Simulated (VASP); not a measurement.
Level of theory: MS2 meta-GGA, VASP's PBE PAW potentials (set 64) (plane waves; VASP).

VASP input:

INCAR:
```
SYSTEM  =  MgSe
PREC  =  Accurate; ENCUT  =  520; LREAL  =  .False.
LASPH  =  .True.
EDIFF  =  1E-6; NELM  =  100; ALGO  =  Normal
LMAXMIX  =  4; LMIXTAU  =  .True.
ISMEAR  =  0; SIGMA  =  0.05
METAGGA  =  MS2
IBRION  =  2; NSW  =  60; ISIF  =  3
EDIFFG  =  -0.01
LWAVE  =  .False.; LCHARG  =  .False.
```

### POSCAR
```
MgSe
1
    0.0000000000     2.7300000000     2.7300000000
    2.7300000000     0.0000000000     2.7300000000
    2.7300000000     2.7300000000     0.0000000000
Mg Se
1 1
Direct
  0.0000000000   0.0000000000   0.0000000000
  0.5000000000   0.5000000000   0.5000000000
```

File KPOINTS:
```
Automatic mesh
0
G
  8 8 8
0 0 0
```

POTCAR, in this order: Mg Se (PBE.64 set). Program: vasp_std.

What VASP printed:

**OSZICAR**
```
       N       E                     dE             d eps       ncg     rms          rms(c)
DAV:   1     0.104269406970E+02    0.10427E+02   -0.33840E+03   480   0.761E+02
DAV:   2    -0.171170389485E+02   -0.27544E+02   -0.25707E+02   648   0.104E+02
DAV:   3    -0.177895238487E+02   -0.67248E+00   -0.67248E+00   544   0.227E+01
DAV:   4    -0.177914020010E+02   -0.18782E-02   -0.18782E-02   744   0.132E+00
DAV:   5    -0.177914032136E+02   -0.12126E-05   -0.12126E-05   552   0.241E-02    0.452E+00
DAV:   6    -0.118694872120E+02    0.59219E+01   -0.14715E+00   464   0.160E+01    0.174E+00
DAV:   7    -0.119072668956E+02   -0.37780E-01   -0.95182E-01   512   0.932E+00    0.154E+00
DAV:   8    -0.120883775508E+02   -0.18111E+00   -0.22316E-01   464   0.762E+00    0.112E+00
DAV:   9    -0.121957245030E+02   -0.10735E+00   -0.26438E-01   464   0.546E+00    0.389E-01
DAV:  10    -0.121320122066E+02    0.63712E-01   -0.11038E-01   464   0.401E+00    0.459E-01
DAV:  11    -0.121520702227E+02   -0.20058E-01   -0.26682E-02   488   0.226E+00    0.407E-01
DAV:  12    -0.121503196902E+02    0.17505E-02   -0.95437E-03   464   0.127E+00    0.233E-01
DAV:  13    -0.121580529130E+02   -0.77332E-02   -0.72036E-03   464   0.803E-01    0.513E-02
DAV:  14    -0.121582424998E+02   -0.18959E-03   -0.24376E-04   568   0.187E-01    0.268E-02
DAV:  15    -0.121582458993E+02   -0.33995E-05   -0.95213E-06   608   0.264E-02    0.274E-02
DAV:  16    -0.121582110763E+02    0.34823E-04   -0.13205E-05   480   0.477E-02    0.491E-02
DAV:  17    -0.121582499912E+02   -0.38915E-04   -0.17994E-05   464   0.606E-02    0.340E-03
DAV:  18    -0.121582515051E+02   -0.15140E-05   -0.21882E-06   504   0.217E-02    0.314E-03
DAV:  19    -0.121582516561E+02   -0.15093E-06   -0.42822E-07   456   0.957E-03
   1 F= -.12158252E+02 E0= -.12158252E+02  d E =-.121583E+02
       N       E                     dE             d eps       ncg     rms          rms(c)
DAV:   1    -0.121587640064E+02   -0.51250E-03   -0.24734E-02   536   0.104E+00    0.212E-01
DAV:   2    -0.121585586743E+02    0.20533E-03   -0.21368E-03   480   0.389E-01    0.726E-02
DAV:   3    -0.121584550976E+02    0.10358E-03   -0.83195E-04   504   0.203E-01    0.582E-02
DAV:   4    -0.121584392831E+02    0.15814E-04   -0.76545E-06   512   0.323E-02    0.654E-02
DAV:   5    -0.121584591122E+02   -0.19829E-04   -0.86773E-06   496   0.346E-02    0.178E-02
DAV:   6    -0.121584781435E+02   -0.19031E-04   -0.10320E-05   464   0.483E-02    0.851E-03
DAV:   7    -0.121584781333E+02    0.10188E-07   -0.26748E-07   256   0.739E-03
   2 F= -.12158478E+02 E0= -.12158478E+02  d E =-.226477E-03
       N       E                     dE             d eps       ncg     rms          rms(c)
DAV:   1    -0.121585123557E+02   -0.34212E-04   -0.11451E-03   536   0.224E-01    0.483E-02
DAV:   2    -0.121585040198E+02    0.83359E-05   -0.86435E-05   480   0.737E-02    0.169E-02
DAV:   3    -0.121584970518E+02    0.69680E-05   -0.39811E-05   512   0.394E-02    0.111E-02
DAV:   4    -0.121584976193E+02   -0.56746E-06   -0.49769E-07   320   0.889E-03
   3 F= -.12158498E+02 E0= -.12158498E+02  d E =-.245963E-03
```

**OUTCAR**
```
------------------------ aborting loop because EDIFF is reached ----------------------------------------
  FORCE on cell =-STRESS in cart. coord.  units (eV):
  Direction    XX          YY          ZZ          XY          YZ          ZX
  --------------------------------------------------------------------------------------
  Total       -0.0002835     -0.0002835     -0.0002835      0.0000000      0.0000000      0.0000000
  in kB       -0.0112201     -0.0112201     -0.0112201      0.0000000      0.0000000      0.0000000
  external PRESSURE =      -0.0112201 kB  Pullay stress =       0.0000000 kB
  volume of cell :       40.48
      direct lattice vectors                 reciprocal lattice vectors
    -0.000000000  2.725182986  2.725182986    -0.183473918  0.183473918  0.183473918
     2.725182986  0.000000000  2.725182986     0.183473918 -0.183473918  0.183473918
     2.725182986  2.725182986  0.000000000     0.183473918  0.183473918 -0.183473918
 POSITION                                       TOTAL-FORCE (eV/Angst)
 -----------------------------------------------------------------------------------
      0.00000      0.00000      0.00000         0.000000      0.000000     -0.000000
      2.72518      2.72518      2.72518        -0.000000     -0.000000      0.000000
 -----------------------------------------------------------------------------------
    total drift:                               -0.000000     -0.000000      0.000000
  FREE ENERGIE OF THE ION-ELECTRON SYSTEM (eV)
  ---------------------------------------------------
  free  energy   TOTEN  =       -12.1584976193 eV

  energy  without entropy=      -12.1584976193  energy(sigma->0) =      -12.15849762

 reached required accuracy - stopping structural energy minimisation
```
(Selected blocks of OUTCAR.)

File CONTCAR:
```
MgSe
   1.00000000000000
    -0.0000000000000000    2.7251829859878387    2.7251829859878387
     2.7251829859878387    0.0000000000000000    2.7251829859878387
     2.7251829859878387    2.7251829859878387    0.0000000000000000
  Mg              Se
     1     1
Direct
     0.0000000000000000    0.0000000000000000    0.0000000000000000
     0.5000000000000000    0.5000000000000000    0.5000000000000000
```

The compound is MgSe in the rock salt structure. This run relaxes it. Symmetry was kept, so distortions that lower it aren't found.
